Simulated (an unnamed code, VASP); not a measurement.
# InP in two plane-wave programs

One calculation is typed for both programs; each brings its own data sets. How far apart do they land? The cell is generated by rule, not measured, and may not be a known phase. The structure shown is the end of the unnamed-code relaxation below.

Program: the unnamed code. Level of theory: plane waves, with VASP 6.6.1 beside it; r2SCAN. Results are calculated unless marked as measured.

## 1. The structure

It takes space group I-4m2 (No. 119, tetragonal). The conventional cell has a = 4.066 Å, b = 4.066 Å, c = 6.072 Å, α = 90.00°, β = 90.00°, γ = 90.00°. Nearest to In lie 4 P at 2.54 Å. P has 4 In at 2.54 Å nearest. Farther neighbours are not listed.

As a file:

```cif
data_structure
_symmetry_space_group_name_H-M 'P 1'
_symmetry_Int_Tables_number 1
_cell_length_a 4.0659
_cell_length_b 4.0659
_cell_length_c 6.0716
_cell_angle_alpha 90.000
_cell_angle_beta 90.000
_cell_angle_gamma 90.000
_cell_volume 100.37
loop_
_atom_site_label
_atom_site_type_symbol
_atom_site_fract_x
_atom_site_fract_y
_atom_site_fract_z
_atom_site_occupancy
In1 In 0.00000 0.00000 0.00000 1
In2 In 0.50000 0.50000 0.50000 1
P3 P 0.50000 0.00000 0.25000 1
P4 P 0.00000 0.50000 0.75000 1
```

## 2. The unnamed code: relaxation, r2SCAN

The unnamed code runs on its default PAW (the set named soft_2) files.

This run makes the geometry at which the two programs are then compared.

input.yaml

```yaml
crystal:
  lattice:
    - [4.0658639918, 0.0, 0.0]
    - [0.0, 4.0658639918, 0.0]
    - [0.0, 0.0, 6.107]
  atoms:
    - { symbol: In, position: [0.0, 0.0, 0.0] }
    - { symbol: P, position: [0.5, 0.0, 0.25] }
    - { symbol: In, position: [0.5, 0.5, 0.5] }
    - { symbol: P, position: [0.0, 0.5, 0.75] }
kpoints:
  mp_grid: { grid: [6, 6, 4] }
scf:
  occupations: { method: fixed }
  max_iter: 120
hamiltonian:
  xc: r2scan
output: {}
relax:
  f_tol: 0.01
  max_steps: 40
  cell: { fix: [a, b, angles] }
```

Started as:

```sh
> dft run input.yaml --threads 8 --pin off --max-ram 20480MiB --backend cpu --events-out ev --progress --plain --runs-dir out
```

Numbers of over 12 decimals in the logs are rounded to 6 here.

The log of the run:

```text
Engine: dft, x86_64-unknown-linux-gnu
Pseudopotentials: kind: paw
Pseudopotential: In, paw, valence charge 13, recommended cutoff 500 eV (meta_gga), In.paw
Pseudopotential: P, paw, valence charge 5, recommended cutoff 500 eV (meta_gga), P.paw
Functional definition: r2SCAN
  parameter k0 = 0.174
  parameter k1 = 0.065
  parameter a1 = 4.9479
  exchange = r2scan_x(k0 = k0, k1 = k1, a1 = a1)
  correlation = r2scan_c
Crystal: 4 atoms, lattice volume = 100.956 Å³
Basis set: ecut = 500 eV, 2599 PW (Γ), exchange–correlation on 120×120×180 points (64 copies of the dense FFT grid, shifted against one another)
Bands: 22, of which v1, the nominal top of the filled ones, is band 18 counted from 1 (17 counted from 0)
Symmetry: 16 space group operations
Space group: I-4m2 (ITA 119), of the structure as read, at distance tolerance 4.7e-5 Å
k-points: 30 of 144 (time reversal used)
Non-local potential: In, projectors of the file, l = 0: 2, l = 1: 2, l = 2: 2, l = 3: 2
Non-local potential: P, projectors of the file, l = 0: 2, l = 1: 2, l = 2: 2
PAW form: soft (Blöchl's): semilocal exchange-correlation on the pseudo side does not see the compensation charge
PAW frozen core: In, regenerated for the run's functional (the file was generated under x = pbe(κ = 0.804, μ = 0.219515), c = pbe(β = 0.066725))
PAW frozen core: P, regenerated for the run's functional (the file was generated under x = pbe(κ = 0.804, μ = 0.219515), c = pbe(β = 0.066725))
PAW one-centre angular grid: In, 590 points (default); XC on 289 of its mesh's 2783 points in the sphere
PAW one-centre angular grid: P, 302 points (default); XC on 160 Gauss nodes
Initial density: superposition of atomic densities (neutral atoms: chi_scale 0, normalization atom), corrected by the library's trained network
Initial wavefunctions: pseudopotential atomic-orbital guess
Functional: x = r2scan, c = r2scan; τ floored in thin density (d = 2e-4 eV/Å³)
SCF iter   1: F=—  HF=-12743.408068 eV  |F-HF|=—  |Δ(HF+E_count)|=         —  Δρ=6.70e-3  dr2=3.43e-2  dr2_τ=2.22e-2  ethr=1.77e-3  ⟨swp⟩=5.0  Hψ=3021  notcnv=0  defer=56
preconditioner: auto → Resta (q_TF=auto, 2.297 Å⁻¹)  ε∞=3.5  [insulator: Δε(μ)=0.960 eV  Ē_g=14.044 eV  n_scr=20 (ndim 8)  ℏωp=22.2 eV  f_vac=0.019  ε∞_Penn≈3.5]
SCF iter   2: F=—  HF=-12743.423268 eV  |F-HF|=—  |Δ(HF+E_count)|=   1.52e-2  Δρ=2.52e-3  dr2=3.94e-3  dr2_τ=1.96e-4  ethr=9.53e-5  ⟨swp⟩=2.9  Hψ=1540  notcnv=0  defer=60
SCF iter   3: F=—  HF=-12743.423596 eV  |F-HF|=—  |Δ(HF+E_count)|=   3.28e-4  Δρ=8.99e-4  dr2=6.36e-4  dr2_τ=1.46e-5  ethr=1.10e-5  ⟨swp⟩=3.0  Hψ=1189  notcnv=0  defer=60
SCF iter   4: F=—  HF=-12743.423748 eV  |F-HF|=—  |Δ(HF+E_count)|=   1.52e-4  Δρ=1.01e-4  dr2=1.63e-5  dr2_τ=5.27e-7  ethr=1.77e-6  ⟨swp⟩=2.8  Hψ=1043  notcnv=0  defer=60
SCF iter   5: F=—  HF=-12743.423752 eV  |F-HF|=—  |Δ(HF+E_count)|=   3.65e-6  Δρ=1.90e-5  dr2=4.15e-7  dr2_τ=2.75e-8  ethr=4.53e-8  ⟨swp⟩=2.0  Hψ=1177  notcnv=0  defer=58
SCF iter   6: F=-12743.423752 eV  HF=-12743.423752 eV  |F-HF|=5.27e-9  |Δ(HF+E_count)|=   1.51e-8  Δρ=3.34e-6  dr2=1.53e-8  dr2_τ=5.15e-10  ethr=2.78e-10  ⟨swp⟩=5.6  Hψ=2628  notcnv=0
SCF 1 converged in 6 iterations: F = -12743.423752 eV  dr2 = 1.53e-8
  greatest PAW one-centre occupation: 0.981 electrons in one spin orbital (limit 2), on the In atom at site 2 (counted from 0), in its partial waves of l = 2
relax step   1: F+E_penalty+E_count = -12743.42375177 eV  Δ(F+E_penalty+E_count) = +0.000e0 eV  max|allowed force component| = 3.556e-17 eV/Å  Δτ_max = 0.0000 Å  P = +1.373 GPa  Ω = 100.956 Å³  fix = [a, b, alpha, beta, gamma]  reactions: a +2.398, b +2.398 GPa  (6 SCF iters, dr2 threshold 1.00e-7 eV, accepted)
[...]
relax step   2: F+E_penalty+E_count = -12743.42499732 eV  Δ(F+E_penalty+E_count) = -1.246e-3 eV  max|allowed force component| = 1.908e-16 eV/Å  Δτ_max = 0.0000 Å  P = +1.938 GPa  Ω = 100.235 Å³  energy of the carried Pulay correction = +6.906e-5 eV  fix = [a, b, alpha, beta, gamma]  reactions: a +2.828, b +2.828 GPa  (7 SCF iters, dr2 threshold 4.00e-7 eV, accepted)
[...]
relax step   3: F+E_penalty+E_count = -12743.42505135 eV  Δ(F+E_penalty+E_count) = -5.403e-5 eV  max|allowed force component| = 4.163e-17 eV/Å  Δτ_max = 0.0000 Å  P = +1.830 GPa  Ω = 100.371 Å³  energy of the carried Pulay correction = +5.594e-5 eV  fix = [a, b, alpha, beta, gamma]  reactions: a +2.745, b +2.745 GPa  (4 SCF iters, dr2 threshold 6.28e-8 eV, accepted)
[...]
relax step   4: F+E_penalty+E_count = -12743.42499266 eV  Δ(F+E_penalty+E_count) = +5.869e-5 eV  max|allowed force component| = 3.903e-17 eV/Å  Δτ_max = 0.0000 Å  P = +1.829 GPa  Ω = 100.371 Å³  fix = [a, b, alpha, beta, gamma]  reactions: a +2.745, b +2.745 GPa  stress off target by 1.95e-3 GPa on what of the cell is left free  SCF on the basis re-selected at this cell (its energy is not comparable with the rows above)  (4 SCF iters)
basis re-selected at this cell: Δ(F+E_penalty+E_count) = +5.869e-5 eV, ΔP = -0.000 GPa vs the last step (what re-selecting the basis moved, of the pressure what is left beyond the Pulay correction that the steps carried, after the strain that the cell walked since its last selection, with what the two solves' SCF thresholds leave and, on support functions, any second-order correction that the steps lacked; it is no m [...]
SCF converged after 4 iterations
Free energy (F): -12743.424993 eV
Harris-Foulkes:  -12743.424993 eV  (|F-HF|=5.09e-11)
Internal energy: -12743.424993 eV  (E = F + TS)
E sigma→0 (E₀):  -12743.424993 eV
Fermi energy:    6.953767 eV
--- Per-component energies (eV) ---
  E_band       = -122.181038
  E_kinetic    = 627.027121
  E_local      = -2794.433728  (includes V_loc(G=0)·N_el)
  E_nonlocal   = 803.232511
  E_hartree    = 1104.641952
  E_xc         = -518.288027
  E_vxc        = -342.862369  (∫ρ·V_xc dr)
  E_paw        = -9522.814233  (= ΣΔE_a)
  E_vpaw       = -644.875508  (= ΣTr[D̂ρ^β])
  E_aug_tail   = 0.000016  (compensation charges beyond the density's cutoff)
  E_vtau       = 20.446949  (kinetic-family band-sum trace: ∫τ·v_τ [+ j·A + Jᵃ·Aᵃ] dr)
  E_ewald      = -2444.540012
  E_core_change = 1.749407  (= ΣΔE_core)
  E_smearing   = -0.000000  (= −TS)
  E_closure    = 0.000000  (closes the sum)
  Σ components = -12743.424993   (vs F -12743.424993, Δ=0.00e0)
--- Forces (eV/Å), atoms counted from 1 ---
  atom   1  In    -0.00000000    -0.00000000    -0.00000000
  atom   2  P      0.00000000     0.00000000     0.00000000
  atom   3  In    -0.00000000    -0.00000000    -0.00000000
  atom   4  P      0.00000000     0.00000000     0.00000000
  max |Σ_I F_I| component: 2.78e-17 eV/Å
--- Stress (GPa, compression-positive) ---
        2.744614       0.000000       0.000000
        0.000000       2.744614       0.000000
        0.000000       0.000000      -0.001951
  P = ⅓ Tr σ = 1.8291 GPa (18.291 kbar)
--- Relaxed structure (3 steps of the walk, 3 accepted, 1 SCFs on fresh bases) ---
  F+E_penalty+E_count = -12743.42499266 eV   max|allowed force component| = 3.903e-17 eV/Å   (the final SCF, on the basis selected at the relaxed cell)
  cell:  # Å, volume = 100.3714 Å³
    - [4.0658639918, 0.0, 0]
    - [0.0, 4.0658639918, 0]
    - [0, 0, 6.071615]
  atoms:
    - { symbol: In, position: [0, 0, 0] }
    - { symbol: P, position: [0.5, 0, 0.250000] }
    - { symbol: In, position: [0.5, 0.5, 0.500000] }
    - { symbol: P, position: [0, 0.5, 0.75] }
```

Run time: 10 s. Hardware: 8 threads of Intel Xeon at 2.70GHz, shared host; peak memory 0.63 GiB.

## 3. VASP: single point, r2SCAN

The same cell, functional and mesh now go to VASP, with its own data sets.

Lines of VASP's logs that name or quote its potential files are left out.

INCAR

```
SYSTEM = InP
PREC = Accurate
ENCUT = 550
EDIFF = 1E-06
NELM = 120
ISMEAR = 0
SIGMA = 0.01
LREAL = .FALSE.
ALGO = Normal
METAGGA = R2SCAN
LASPH = .TRUE.
NBANDS = 24
LORBIT = 11
LWAVE = .FALSE.
LCHARG = .FALSE.
ISIF = 2
GGA_COMPAT = .FALSE.
EFERMI = MIDGAP
LMIXTAU = .TRUE.
```

POSCAR

```
InP
1.0
    4.0658639918      0.0000000000      0.0000000000
    0.0000000000      4.0658639918      0.0000000000
    0.0000000000      0.0000000000      6.0716148700
In P
2 2
Direct
    0.0000000000      0.0000000000      0.0000000000
    0.5000000000      0.5000000000      0.5000000000
    0.5000000000      0.0000000000      0.2500000000
    0.0000000000      0.5000000000      0.7500000000
```

KPOINTS

```
Automatic mesh
0
Gamma
6 6 4
0 0 0
```

PAW data sets: In_d and P (PBE family, release 64).

Started as:

```sh
> mpirun -np 1 vasp_std
```

The log of the run:

```text
[banner, memory and clock lines left out]
running    1 mpi-ranks, on    1 nodes
 distrk:  each k-point on    1 cores,    1 groups
 distr:  one band on    1 cores,    1 groups

 POSCAR found type information on POSCAR InP
 POSCAR found :  2 types and       4 ions
|                                                                             |
|               ----> ADVICE to this user running VASP <----                  |
|                                                                             |
|     You enforced a specific xc type in the INCAR file but a different       |
|     [... a line on the potential file left out ...]
|     I HOPE YOU KNOW WHAT YOU ARE DOING!                                     |
|                                                                             |

 LDA part: xc-table for (None), standard interpolation
 POSCAR, INCAR and KPOINTS ok, starting setup
 FFT: planning ... GRIDC
 FFT: planning ... GRID_SOFT
 FFT: planning ... GRID
 WAVECAR not read
 entering main loop
       N       E                     dE             d eps       ncg     rms          rms(c)
DAV:   1     0.257105715903E+03    0.25711E+03   -0.17818E+04  1440   0.183E+03
DAV:   2    -0.418863652313E+02   -0.29899E+03   -0.29199E+03  1496   0.425E+02
DAV:   3    -0.705909323076E+02   -0.28705E+02   -0.28523E+02  1832   0.146E+02
DAV:   4    -0.716899658900E+02   -0.10990E+01   -0.10979E+01  1768   0.302E+01
DAV:   5    -0.717601687028E+02   -0.70203E-01   -0.70199E-01  2504   0.616E+00    0.107E+01
DAV:   6    -0.666670070629E+02    0.50932E+01   -0.42233E+00  1912   0.403E+01    0.578E+00
DAV:   7    -0.634676174318E+02    0.31994E+01   -0.10117E+00  1480   0.105E+01    0.276E+00
DAV:   8    -0.644181047644E+02   -0.95049E+00   -0.12579E+00  1488   0.878E+00    0.184E+00
DAV:   9    -0.644831244944E+02   -0.65020E-01   -0.95423E-02  1776   0.284E+00    0.983E-01
DAV:  10    -0.645163267847E+02   -0.33202E-01   -0.84603E-02  1696   0.240E+00    0.231E-01
DAV:  11    -0.645436448167E+02   -0.27318E-01   -0.35116E-02  1504   0.159E+00    0.239E-01
DAV:  12    -0.645443470322E+02   -0.70222E-03   -0.38571E-03  1600   0.532E-01    0.276E-01
DAV:  13    -0.645421214323E+02    0.22256E-02   -0.15790E-03  1872   0.319E-01    0.282E-01
DAV:  14    -0.645352388351E+02    0.68826E-02   -0.18041E-02  1448   0.991E-01    0.234E-01
DAV:  15    -0.645447658888E+02   -0.95271E-02   -0.40780E-03  1472   0.574E-01    0.131E-01
DAV:  16    -0.645447982402E+02   -0.32351E-04   -0.14343E-03  1600   0.267E-01    0.418E-02
DAV:  17    -0.645450349422E+02   -0.23670E-03   -0.24343E-04  1752   0.134E-01    0.321E-02
DAV:  18    -0.645450835949E+02   -0.48653E-04   -0.21867E-05  1792   0.402E-02    0.337E-02
DAV:  19    -0.645450994164E+02   -0.15821E-04   -0.61750E-06  1480   0.237E-02    0.260E-02
DAV:  20    -0.645451030553E+02   -0.36389E-05   -0.27170E-06  1352   0.231E-02    0.193E-02
DAV:  21    -0.645451122707E+02   -0.92154E-05   -0.28762E-05  1504   0.434E-02    0.201E-02
DAV:  22    -0.645451210203E+02   -0.87497E-05   -0.79358E-06  1304   0.267E-02    0.863E-03
DAV:  23    -0.645451217975E+02   -0.77713E-06   -0.11241E-06  1200   0.122E-02
   1 F= -.64545122E+02 E0= -.64545122E+02  d E =0.000000E+00
```

From OUTCAR (step 3):

```text
ion  position               nearest neighbor table
   1  0.000  0.000  0.000-   3 2.54   4 2.54   4 2.54   3 2.54
   2  0.500  0.500  0.500-   3 2.54   4 2.54   3 2.54   4 2.54
   3  0.500  0.000  0.250-   1 2.54   2 2.54   2 2.54   1 2.54
   4  0.000  0.500  0.750-   1 2.54   2 2.54   1 2.54   2 2.54

  LATTYP: Found a simple tetragonal cell.
 ALAT       =     4.0658639918
 C/A-ratio  =     1.4933147991

 Subroutine GETGRP returns: Found  8 space group operations
 (whereof  8 operations were pure point group operations)

The static configuration has the point symmetry D_2d.

 Found     30 irreducible k-points:

   k-points           NKPTS =     30   k-points in BZ     NKDIM =     30   number of bands    NBANDS=     24

   dimension x,y,z NGX =    32 NGY =   32 NGZ =   48
   dimension x,y,z NGXF=    64 NGYF=   64 NGZF=   96

   ENCUT  =  550.0 eV  40.42 Ry    6.36 a.u.   7.77  7.77 11.61*2*pi/ulx,y,z

   NELECT =      36.0000    total number of electrons

 k-points in reciprocal lattice and weights: Automatic mesh
   0.00000000  0.00000000  0.00000000       0.007
   0.16666667  0.00000000  0.00000000       0.028
   0.33333333  0.00000000  0.00000000       0.028
   0.50000000  0.00000000  0.00000000       0.014
   0.16666667  0.16666667  0.00000000       0.028
   0.33333333  0.16666667  0.00000000       0.056
   0.50000000  0.16666667  0.00000000       0.028
   0.33333333  0.33333333  0.00000000       0.028
   0.50000000  0.33333333  0.00000000       0.028
[...]
0.50000000  0.33333333  0.50000000       0.028
   0.50000000  0.50000000  0.50000000       0.007

 average (electrostatic) potential at core
       1-101.1994       2-101.1994       3 -85.7010       4 -85.7010

 E-fermi :   5.6792

 k-point     1 :       0.0000    0.0000    0.0000
  band No.  band energies     occupation
    ...
     14       2.8487      2.00000
     15       2.8487      2.00000
     16       4.8469      2.00000
     17       5.1430      2.00000
     18       5.1430      2.00000
     19       6.2154      0.00000
     20       7.2762      0.00000
     21       7.9445      0.00000
     22       9.4718      0.00000
     23       9.4718      0.00000
    ...

 k-point     2 :       0.1667    0.0000    0.0000
  band No.  band energies     occupation
    ...
     14       2.0702      2.00000
     15       3.0329      2.00000
     16       3.5153      2.00000
     17       4.3441      2.00000
     18       5.0621      2.00000
     19       7.3172      0.00000
     20       7.7287      0.00000
     21       9.0648      0.00000
     22       9.2712      0.00000
     23       9.6852      0.00000
    ...

 k-point     3 :       0.3333    0.0000    0.0000
  band No.  band energies     occupation
    ...
     14       1.4451      2.00000
     15       1.5880      2.00000
     16       3.1396      2.00000
     17       3.5339      2.00000
     18       4.7572      2.00000
     19       8.2127      0.00000
     20       8.2736      0.00000
     21       9.6178      0.00000
     22      10.2736      0.00000
     23      10.6675      0.00000
    ...

  Total        1.6635236      1.6635236     -0.0733505      0.0000000      0.0000000     -0.0000000
  in kB       26.5539803     26.5539803     -1.1708573      0.0000000      0.0000000     -0.0000000
  external PRESSURE =      17.3123677 kB  Pullay stress =       0.0000000 kB

  energy-cutoff  :      550.00
  volume of cell :      100.37
      direct lattice vectors                 reciprocal lattice vectors
     4.065863992  0.000000000  0.000000000     0.245950185  0.000000000  0.000000000
     0.000000000  4.065863992  0.000000000     0.000000000  0.245950185  0.000000000
     0.000000000  0.000000000  6.071614870     0.000000000  0.000000000  0.164700829

 POSITION                                       TOTAL-FORCE (eV/Angst)
 -----------------------------------------------------------------------------------
      0.00000      0.00000      0.00000        -0.000000     -0.000000      0.000000
      2.03293      2.03293      3.03581        -0.000000     -0.000000     -0.000000
      2.03293      0.00000      1.51790         0.000000      0.000000      0.000000
      0.00000      2.03293      4.55371         0.000000      0.000000      0.000000
 -----------------------------------------------------------------------------------
    total drift:                                0.000000      0.000000     -0.000000

  FREE ENERGIE OF THE ION-ELECTRON SYSTEM (eV)
  ---------------------------------------------------
  free  energy   TOTEN  =       -64.5451217975 eV

  energy  without entropy=      -64.5451217975  energy(sigma->0) =      -64.54512180

 total charge
# of ion       s       p       d       tot
------------------------------------------
    1        0.817   0.805   9.904  11.527
    2        0.817   0.805   9.904  11.527
    3        1.016   1.520   0.000   2.537
    4        1.016   1.520   0.000   2.537
--------------------------------------------------
tot          3.667   4.651  19.809  28.127

[... 3 further parts left out ...]
```

The run ends at a pressure of 1.73 GPa.

## 4. Comparison

Known differences besides the potentials themselves: VASP keeps PBE cores, the unnamed code makes them for the functional; fixed occupations in the unnamed code, narrow Gaussian smearing in VASP; the cutoff is 500 eV in the unnamed code and 550 eV in VASP; the unnamed code's pressure holds a Pulay correction, VASP's none. Total energies have different zeros and are not compared.

Compared:

| quantity | unnamed code | VASP | difference |
| --- | --- | --- | --- |
| pressure (GPa) | 1.83 | 1.73 | +0.10 |
| gap on the k mesh (eV) | 1.068 | 1.072 | -0.004 |

A gap on the mesh is an upper bound, since the band edges may lie between its points.

## 5. What came out

```yaml
difference_in_gap_on_the_k_mesh_single_point_r2scan: -0.0041 eV
```

**Reading.** The difference in gap on the k mesh is -0.0041 eV (single point, r2SCAN), within the 0.08 eV picked in this series as the mark of a large difference. Such differences can come from data sets, numerical settings and the points named under the comparisons, not from the functional's error against experiment.

[Lines on the potential files, build, host, timing and source positions are cut from VASP's logs without a mark.]

[Logs are printed without paths, hosts, clocks, repeated set-up lines and the standing remarks that a program may print on its own settings, such as how far it seeks lower states.]

[Hosts, paths, dates, database ids (printed as entryN), source tags and the programs' standing remarks are cut or masked in the printed files.]

[VASP runs that did not converge can be left out without a line of their own.]
